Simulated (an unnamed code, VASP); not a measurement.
## La2Bi2Se4OF (LaO0.5F0.5BiSe2, tetragonal ZrCuSiAs-type layered structure) in two plane-wave programs

Wanted: the spread between two codes on one cell, functional and k mesh. The cell is invented: As first built, before any earlier steps moved the atoms or strained the cell (in the runner's words): 2x2x1 conventional cells of the LaBiSe2O type (40 atoms: 4 O, 4 F, 16 Se, 8 La, 8 Bi); O/F share their sites, the best of 600 random draws by like-pair counts in two shells; start lattice of LaBiSe2O; atoms moved at random by 0.02 A. It may not be a known or stable phase. Of the first pair: The structure shown is the start of the unnamed-code relaxation below; VASP solves that cell, so the two are compared at the walk's first step.

Calculated with the unnamed code; plane waves, with VASP 6.6.1 beside it; PBE.

## (1) The structure

The cell holds 40 atoms: 4 O, 4 F, 16 Se, 8 La and 8 Bi. Cell: a = 8.308 Å, b = 8.308 Å, c = 14.844 Å, α = 90.0°, β = 90.0°, γ = 90.0°. It derives from LaBiSe2O (LaBiSe2O type, space group 129), repeated 2×2×1. As first built, before any earlier steps moved the atoms or strained the cell (in the runner's words): 2x2x1 conventional cells of the LaBiSe2O type (40 atoms: 4 O, 4 F, 16 Se, 8 La, 8 Bi); O/F share their sites, the best of 600 random draws by like-pair counts in two shells; start lattice of LaBiSe2O; atoms moved at random by 0.02 A.

## (2) the unnamed code: relaxation, PBE

The unnamed code runs on its default PAW (the set named soft_2) files.

The two programs are compared at the cell with which this relaxation starts, whose forces are those of its first step.

Contents of input.yaml:

```yaml
crystal:
  lattice:
    - [8.30809, 0.0, 0.0]
    - [0.0, 8.30809, 0.0]
    - [0.0, 0.0, 14.84367]
  atoms:
    - { symbol: O, position: [0.00161, 0.0006, 0.99897] }
    - { symbol: O, position: [0.25293, 0.7515, 0.99886] }
    - { symbol: O, position: [0.49692, 0.99849, 0.00146] }
    - { symbol: O, position: [0.75301, 0.75389, 0.99896] }
    - { symbol: F, position: [0.24913, 0.25333, 0.0003] }
    - { symbol: F, position: [0.00184, 0.49682, 0.9995] }
    - { symbol: F, position: [0.74996, 0.24915, 0.99944] }
    - { symbol: F, position: [0.49607, 0.50393, 0.0002] }
    - { symbol: Se, position: [0.9965, 0.2526, 0.18854] }
    - { symbol: Se, position: [0.25174, 0.99956, 0.81052] }
    - { symbol: Se, position: [0.9982, 0.25086, 0.60774] }
    - { symbol: Se, position: [0.25121, 0.00159, 0.39496] }
    - { symbol: Se, position: [0.00074, 0.75247, 0.18996] }
    - { symbol: Se, position: [0.25076, 0.49988, 0.81101] }
    - { symbol: Se, position: [0.99717, 0.74633, 0.6085] }
    - { symbol: Se, position: [0.25005, 0.49876, 0.39549] }
    - { symbol: Se, position: [0.50243, 0.25024, 0.18985] }
    - { symbol: Se, position: [0.74964, 0.00097, 0.81408] }
    - { symbol: Se, position: [0.50266, 0.24946, 0.60769] }
    - { symbol: Se, position: [0.75297, 0.99985, 0.39283] }
    - { symbol: Se, position: [0.50466, 0.74944, 0.18675] }
    - { symbol: Se, position: [0.75051, 0.50569, 0.81252] }
    - { symbol: Se, position: [0.50251, 0.745, 0.60607] }
    - { symbol: Se, position: [0.75316, 0.4993, 0.39525] }
    - { symbol: La, position: [0.00143, 0.25125, 0.92077] }
    - { symbol: La, position: [0.24909, 0.99918, 0.08198] }
    - { symbol: La, position: [0.00085, 0.74623, 0.92017] }
    - { symbol: La, position: [0.25087, 0.49992, 0.08268] }
    - { symbol: La, position: [0.49937, 0.25323, 0.91861] }
    - { symbol: La, position: [0.75207, 0.9982, 0.08147] }
    - { symbol: La, position: [0.50122, 0.74805, 0.91763] }
    - { symbol: La, position: [0.75019, 0.50299, 0.08287] }
    - { symbol: Bi, position: [0.00249, 0.25104, 0.36873] }
    - { symbol: Bi, position: [0.25402, 0.00071, 0.63342] }
    - { symbol: Bi, position: [0.00171, 0.74548, 0.36738] }
    - { symbol: Bi, position: [0.2513, 0.50211, 0.63239] }
    - { symbol: Bi, position: [0.50264, 0.24875, 0.36726] }
    - { symbol: Bi, position: [0.75433, 0.99703, 0.63271] }
    - { symbol: Bi, position: [0.49991, 0.75005, 0.36677] }
    - { symbol: Bi, position: [0.75182, 0.49768, 0.63102] }
kpoints:
  mp_grid: { grid: [3, 3, 2], shift: [0.0, 0.0, 0.5] }
hamiltonian:
  xc: pbe
scf:
  occupations: { method: methfessel_paxton, width: 0.15 }
output:
  forces: true
  stress: true
relax:
  f_tol: 0.02
  max_steps: 45
  cell: { stress_tol: 0.1 }
```

On the command line:

```bash
$ dft run input.yaml --threads 4 --pin off --max-ram 15360MiB --backend cpu --events-out ev --progress --plain --runs-dir out
```

Numbers of over 12 decimals in the logs are rounded to 6 here.

The program printed:

```text
The last accepted step is kept in <dir> (removed where the run ends without a failure and the disk answers)
Engine: dft, aarch64-unknown-linux-gnu
Pseudopotentials: kind: paw
Pseudopotential: O, paw, valence charge 6, recommended cutoff 420 eV (normal), O.paw
Pseudopotential: F, paw, valence charge 7, recommended cutoff 420 eV (normal), F.paw
Pseudopotential: Se, paw, valence charge 16, recommended cutoff 420 eV (normal), Se.paw
Pseudopotential: La, paw, valence charge 11, recommended cutoff 420 eV (normal), La.paw
Pseudopotential: Bi, paw, valence charge 15, recommended cutoff 420 eV (normal), Bi.paw
Functional definition: PBE
  parameter kappa = 0.804
  parameter beta = 0.066725
  exchange = pbe_x(kappa = kappa, mu = beta*pi^2/3)
  correlation = pbe_c(beta = beta)
Crystal: 40 atoms, lattice volume = 1024.575 Å³
Basis set: ecut = 420 eV, 20001 PW (Γ), exchange–correlation on 120×120×200 points (8 copies of the dense FFT grid, shifted against one another)
Bands: 310, of which v1, the nominal top of the filled ones, is band 258 counted from 1 (257 counted from 0)
Symmetry: 1 space group operations
Space group: P1 (ITA 1), of the structure as read, at distance tolerance 1.0e-4 Å
k-points: 9 of 18 (time reversal used)
Non-local potential: O, projectors of the file, l = 0: 2, l = 1: 2, l = 2: 1
Non-local potential: F, projectors of the file, l = 0: 2, l = 1: 2, l = 2: 1
Non-local potential: Se, projectors of the file, l = 0: 2, l = 1: 2, l = 2: 3, l = 3: 1
Non-local potential: La, projectors of the file, l = 0: 3, l = 1: 2, l = 2: 2, l = 3: 3
Non-local potential: Bi, projectors of the file, l = 0: 2, l = 1: 2, l = 2: 2, l = 3: 2
PAW form: soft (Blöchl's): semilocal exchange-correlation on the pseudo side does not see the compensation charge
PAW one-centre angular grid: O, 110 points (default); XC on 64 Gauss nodes
PAW one-centre angular grid: F, 110 points (default); XC on 64 Gauss nodes
PAW one-centre angular grid: Se, 590 points (default); XC on 64 Gauss nodes
PAW one-centre angular grid: La, 590 points (default); XC on 64 Gauss nodes
PAW one-centre angular grid: Bi, 590 points (default); XC on 64 Gauss nodes
Initial density: superposition of atomic densities (neutral atoms: chi_scale 0, normalization atom), corrected by the library's trained network
Initial wavefunctions: pseudopotential atomic-orbital guess
Functional: x = pbe(κ = 0.804, μ = 0.219515), c = pbe(β = 0.066725)
SCF iter   1: F=—  HF=-242227.712909 eV  |F-HF|=—  |Δ(HF+E_count)|=         —  Δρ=5.01e-3  dr2=3.62e0  ethr=1.77e-3  ⟨swp⟩=4.9  Hψ=9458  notcnv=0
preconditioner: auto → LDOS  [insulator: Δε(μ)=0.129 eV  Ē_g=9.559 eV  σ=0.150 eV  W_gap=0.51  n_scr=270 (ndim 8)  ℏωp=18.1 eV  f_vac=0.038  D(μ)=8.25/eV (n_scr^D=36)  ε∞_Penn≈4.6  β→1.0]
SCF iter   2: F=—  HF=-242228.575659 eV  |F-HF|=—  |Δ(HF+E_count)|=   8.63e-1  S|Δr|=    0.00e0  Δρ=2.51e-2  dr2=3.20e1  ethr=7.02e-4  ⟨swp⟩=3.0  Hψ=4222  notcnv=0  defer=177  recentre
SCF iter   3: F=—  HF=-242227.497638 eV  |F-HF|=—  |Δ(HF+E_count)|=    1.08e0  S|Δr|=    0.00e0  Δρ=3.47e-3  dr2=1.78e0  ethr=7.02e-4  ⟨swp⟩=3.0  Hψ=4213  notcnv=0
SCF iter   4: F=—  HF=-242227.379823 eV  |F-HF|=—  |Δ(HF+E_count)|=   1.18e-1  S|Δr|=    0.00e0  Δρ=2.54e-3  dr2=1.26e-1  ethr=3.44e-4  ⟨swp⟩=2.0  Hψ=3521  notcnv=0  defer=102
SCF iter   5: F=—  HF=-242227.362416 eV  |F-HF|=—  |Δ(HF+E_count)|=   1.74e-2  S|Δr|=    0.00e0  Δρ=8.86e-4  dr2=3.22e-2  ethr=2.45e-5  ⟨swp⟩=2.0  Hψ=4177  notcnv=0  defer=102
SCF iter   6: F=—  HF=-242227.362398 eV  |F-HF|=—  |Δ(HF+E_count)|=   1.85e-5  S|Δr|=    0.00e0  Δρ=8.95e-4  dr2=1.19e-2  ethr=6.24e-6  ⟨swp⟩=2.0  Hψ=4389  notcnv=0  defer=103
SCF iter   7: F=—  HF=-242227.360803 eV  |F-HF|=—  |Δ(HF+E_count)|=   1.59e-3  S|Δr|=    0.00e0  Δρ=2.23e-4  dr2=1.75e-3  ethr=2.31e-6  ⟨swp⟩=2.0  Hψ=3793  notcnv=0  defer=103
SCF iter   8: F=—  HF=-242227.360651 eV  |F-HF|=—  |Δ(HF+E_count)|=   1.52e-4  S|Δr|=    0.00e0  Δρ=1.45e-4  dr2=1.03e-3  ethr=3.40e-7  ⟨swp⟩=2.0  Hψ=4365  notcnv=0  defer=103
SCF iter   9: F=—  HF=-242227.360616 eV  |F-HF|=—  |Δ(HF+E_count)|=   3.54e-5  S|Δr|=    0.00e0  Δρ=8.42e-5  dr2=4.21e-4  ethr=2.00e-7  ⟨swp⟩=2.0  Hψ=2841  notcnv=0  defer=103
SCF iter  10: F=—  HF=-242227.360613 eV  |F-HF|=—  |Δ(HF+E_count)|=   2.83e-6  S|Δr|=    0.00e0  Δρ=3.67e-5  dr2=6.66e-5  ethr=8.17e-8  ⟨swp⟩=2.0  Hψ=2703  notcnv=0  defer=103
SCF iter  11: F=—  HF=-242227.359835 eV  |F-HF|=—  |Δ(HF+E_count)|=   7.78e-4  S|Δr|=    0.00e0  Δρ=1.30e-5  dr2=3.96e-6  ethr=1.29e-8  ⟨swp⟩=2.0  Hψ=3348  notcnv=0  defer=20
SCF iter  12: F=—  HF=-242227.359835 eV  |F-HF|=—  |Δ(HF+E_count)|=   1.58e-7  S|Δr|=    0.00e0  Δρ=9.00e-6  dr2=1.88e-6  ethr=7.68e-10  ⟨swp⟩=2.0  Hψ=4287  notcnv=0  defer=20
[...]
SCF iter   7: F=-242232.741652 eV  HF=-242232.741652 eV  |F-HF|=4.95e-10  |Δ(HF+E_count)|=   1.53e-8  S|Δr|=    0.00e0  Δρ=2.27e-7  dr2=6.16e-10  ethr=1.00e-12  ⟨swp⟩=4.1  Hψ=9551  notcnv=0
SCF 16 converged in 7 iterations: F = -242232.741652 eV  dr2 = 6.16e-10
[...]
Free energy (F): -242232.741652 eV
Harris-Foulkes:  -242232.741652 eV  (|F-HF|=4.95e-10)
Internal energy: -242232.749910 eV  (E = F + TS)
E sigma→0 (E₀):  -242232.743717 eV
Entropy (-TS):   0.008258 eV (0.206 meV/atom)
Fermi energy:    10.409305 eV
Step filling:    the computed levels leave a gap of 0.0593 eV = 0.4 smearing widths at the electron count; against every level under it full and every level over it empty, smearing changes F+E_penalty+E_count by +3.260 meV and its σ→0 estimate by +1.195 meV
--- Per-component energies (eV) ---
  E_band       = -7078.106896
  E_kinetic    = 7359.473916
  E_local      = -58469.081386  (includes V_loc(G=0)·N_el)
  E_nonlocal   = -3785.882841
  E_hartree    = 26111.577345
  E_xc         = -4616.978784
  E_vxc        = -4702.696650  (∫ρ·V_xc dr)
  E_paw        = -160651.733452  (= ΣΔE_a)
  E_vpaw       = 296.919112  (= ΣTr[D̂ρ^β])
  E_aug_tail   = 0.004991  (compensation charges beyond the density's cutoff)
  E_ewald      = -48180.129699
  E_smearing   = 0.008258  (= −TS)
  E_closure    = 0.000000  (closes the sum)
  Σ components = -242232.741652   (vs F -242232.741652, Δ=0.00e0)
--- Forces (eV/Å), atoms counted from 1 ---
  atom   1  O     -0.00138569    -0.00184998    -0.00489477
  atom   2  O      0.00119962     0.00426192     0.00542466
  atom   3  O      0.00020352    -0.00374011    -0.00296685
  atom   4  O      0.00052013     0.00562387     0.00095851
  atom   5  F      0.00042740     0.00109835    -0.00109787
  atom   6  F     -0.00052753    -0.00173136    -0.00019274
  atom   7  F     -0.00023579     0.00114066     0.00034187
  atom   8  F      0.00006157    -0.00175324     0.00102879
  atom   9  Se     0.00096178    -0.00069964    -0.00484614
  atom  10  Se     0.00022047    -0.00177537     0.00721774
  atom  11  Se    -0.00348211     0.00329973     0.00164373
  atom  12  Se    -0.00357111     0.00366306    -0.00740766
  atom  13  Se    -0.00034218     0.00157170    -0.00468675
  atom  14  Se    -0.00004192     0.00163320     0.00311770
  atom  15  Se     0.00385257    -0.00439956     0.00611562
  atom  16  Se     0.00448140    -0.00274090    -0.00114487
  atom  17  Se    -0.00074273    -0.00148232    -0.00505319
  atom  18  Se     0.00011329    -0.00058202     0.00825579
  atom  19  Se     0.00428570    -0.00440406     0.00097791
  atom  20  Se     0.00341663    -0.00410235    -0.00659662
  atom  21  Se    -0.00007928     0.00080787    -0.00695262
  atom  22  Se    -0.00017975     0.00057040     0.00330981
  atom  23  Se    -0.00388292     0.00456400     0.00654423
  atom  24  Se    -0.00518397     0.00378660    -0.00007661
[...]
atom  33  Bi    -0.00174950     0.00508196     0.00301904
  atom  34  Bi     0.00206589     0.00564788     0.00211587
  atom  35  Bi     0.00027617    -0.00447875    -0.00302008
  atom  36  Bi    -0.00307284    -0.00629964    -0.00227313
  atom  37  Bi     0.00165455     0.01136171     0.00309383
  atom  38  Bi    -0.00189875     0.00593722     0.00106300
  atom  39  Bi    -0.00039108    -0.01058364    -0.00178777
  atom  40  Bi     0.00305917    -0.00639482    -0.00225869
  max |Σ_I F_I| component: 1.23e-6 eV/Å
--- Stress (GPa, compression-positive) ---
        0.031672       0.001094       0.000778
        0.001094       0.010135       0.008351
        0.000778       0.008351      -0.024928
  P = ⅓ Tr σ = 0.0056 GPa (0.056 kbar)
--- Relaxed structure (15 steps of the walk, 14 accepted, 1 SCFs on fresh bases) ---
  F+E_penalty+E_count = -242232.74165227 eV   max|allowed force component| = 1.136e-2 eV/Å   (the final SCF, on the basis selected at the relaxed cell)
  cell:  # Å, volume = 996.0569 Å³
    - [8.444796, -0.00030639, -0.00020823]
    - [-0.00030639, 8.383443, 0.024431]
    - [-0.000372034, 0.043649, 14.069430]
  atoms:
    - { symbol: O, position: [0.00101389, 0.00761205, 0.995253] }
    - { symbol: O, position: [0.251164, 0.742398, 1.005396] }
    - { symbol: O, position: [0.501003, 1.007772, -0.00452308] }
    - { symbol: O, position: [0.750768, 0.742379, 1.005434] }
    - { symbol: F, position: [0.251118, 0.258105, -0.00219024] }
    - { symbol: F, position: [0.00100404, 0.492095, 1.003074] }
    - { symbol: F, position: [0.750867, 0.258108, 0.997791] }
    - { symbol: F, position: [0.500980, 0.491885, 0.00288771] }
    - { symbol: Se, position: [1.001002, 0.254636, 0.182649] }
    - { symbol: Se, position: [0.251261, 0.997929, 0.812860] }
    - { symbol: Se, position: [1.001361, 0.240768, 0.609269] }
    - { symbol: Se, position: [0.259768, 0.00075036, 0.392625] }
    - { symbol: Se, position: [0.000990876, 0.752676, 0.187604] }
    - { symbol: Se, position: [0.250434, 0.495008, 0.817854] }
    - { symbol: Se, position: [1.000540, 0.757352, 0.607629] }
    - { symbol: Se, position: [0.242445, 0.501331, 0.390783] }
    - { symbol: Se, position: [0.500973, 0.255529, 0.183272] }
    - { symbol: Se, position: [0.750694, -0.00204952, 0.812840] }
    - { symbol: Se, position: [0.500547, 0.257502, 0.610638] }
    - { symbol: Se, position: [0.742298, 1.001598, 0.392581] }
    - { symbol: Se, position: [0.501018, 0.751663, 0.188165] }
    - { symbol: Se, position: [0.751556, 0.494987, 0.817833] }
    - { symbol: Se, position: [0.501376, 0.740394, 0.608712] }
    - { symbol: Se, position: [0.759627, 0.500523, 0.390721] }
    - { symbol: La, position: [0.00100703, 0.234671, 0.892932] }
    - { symbol: La, position: [0.251135, 0.992306, 0.088195] }
    - { symbol: La, position: [0.00100137, 0.757837, 0.912600] }
    - { symbol: La, position: [0.250860, 0.515154, 0.107895] }
    - { symbol: La, position: [0.500985, 0.235167, 0.892842] }
    - { symbol: La, position: [0.750833, 0.992346, 0.088187] }
    - { symbol: La, position: [0.501006, 0.757791, 0.912578] }
    - { symbol: La, position: [0.751099, 0.515142, 0.107868] }
    - { symbol: Bi, position: [0.00121379, 0.249839, 0.382100] }
    - { symbol: Bi, position: [0.252584, 5.974432531758453e-5, 0.609086] }
    - { symbol: Bi, position: [0.000837165, 0.752203, 0.391331] }
    - { symbol: Bi, position: [0.249410, 0.498158, 0.618403] }
    - { symbol: Bi, position: [0.500824, 0.254281, 0.382732] }
    - { symbol: Bi, position: [0.749355, 1.000433, 0.609074] }
    - { symbol: Bi, position: [0.501202, 0.747476, 0.391954] }
    - { symbol: Bi, position: [0.752531, 0.497796, 0.618378] }
[key lines of the parts left out:]
SCF converged after 7 iterations
```

Run time: 52 min. Hardware: 4 threads of Arm Neoverse V1, shared host; peak memory 6.3 GiB.

In the SCF lines HF is the Harris–Foulkes energy and dr2 the Hartree energy of the density residual, in eV; the loop may stop once dr2 is under the threshold and the program's other checks hold. Hψ counts applications of the Hamiltonian.

(Continued in part 2 of 2.)

[Lines on the potential files, build, host, timing and source positions are cut from VASP's logs without a mark.]

[Logs are printed without paths, hosts, clocks, repeated set-up lines and the standing remarks that a program may print on its own settings, such as how far it seeks lower states.]

[Hosts, paths, dates, database ids (printed as entryN), source tags and the programs' standing remarks are cut or masked in the printed files.]

[VASP runs that did not converge can be left out without a line of their own.]
